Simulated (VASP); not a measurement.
All values below come from r2SCAN meta-GGA, VASP's PBE PAW potentials (set 64) (plane waves; VASP).

Input for VASP

**INCAR**
```
ALGO=Normal
CSHIFT=0.1
EDIFF=1E-7
ENCUT=400
ISMEAR=0
LASPH=.TRUE.
LCHARG=.FALSE.
LMAXMIX=4
LMIXTAU=.TRUE.
LOPTICS=.TRUE.
LPEAD=.TRUE.
LREAL=.FALSE.
LWAVE=.FALSE.
METAGGA=R2SCAN
NBANDS=36
NEDOS=1001
NELM=100
PREC=Accurate
SIGMA=0.01
SYSTEM=CsBr
```

File KPOINTS:
```
Automatic
0
Gamma
  8 8 8
0 0 0
```

POSCAR:
```
CsBr
1
    4.3221371637     0.0000000000     0.0000000000
    0.0000000000     4.3221371637     0.0000000000
    0.0000000000     0.0000000000     4.3221371637
Cs Br
1 1
Direct
  0.0000000000   0.0000000000   0.0000000000
  0.5000000000   0.5000000000   0.5000000000
```

POTCAR, in this order: Cs_sv Br (PBE.64 set). Program: vasp_std.

Unless said otherwise, spin-orbit coupling is left out, though it shifts the bands of the heavy elements here.

Question: Estimate the energy per atom (σ→0), band gap (on the k-mesh).

Answer: 
```yaml
energy per atom (σ→0): -21.161 eV/atom
band gap (on the k-mesh): 5.18 eV
```

OSZICAR:
```
...
DAV:  15    -0.423220979017E+02   -0.67002E-04   -0.22599E-05  2996   0.229E-02    0.560E-03
DAV:  16    -0.423220975537E+02    0.34791E-06   -0.54946E-06  2736   0.102E-02    0.576E-03
DAV:  17    -0.423220965351E+02    0.10186E-05   -0.19962E-07  2952   0.249E-03    0.406E-03
DAV:  18    -0.423221032744E+02   -0.67393E-05   -0.35063E-06  2648   0.950E-03    0.249E-03
DAV:  19    -0.423221034051E+02   -0.13074E-06   -0.28653E-07  2800   0.185E-03    0.226E-03
DAV:  20    -0.423221034477E+02   -0.42608E-07   -0.31766E-08  2532   0.915E-04
   1 F= -.42322103E+02 E0= -.42322103E+02  d E =-.598242E-38
 imaginary and real dielectric function
```

The compound is CsBr in the CsCl type structure. It was relaxed first.
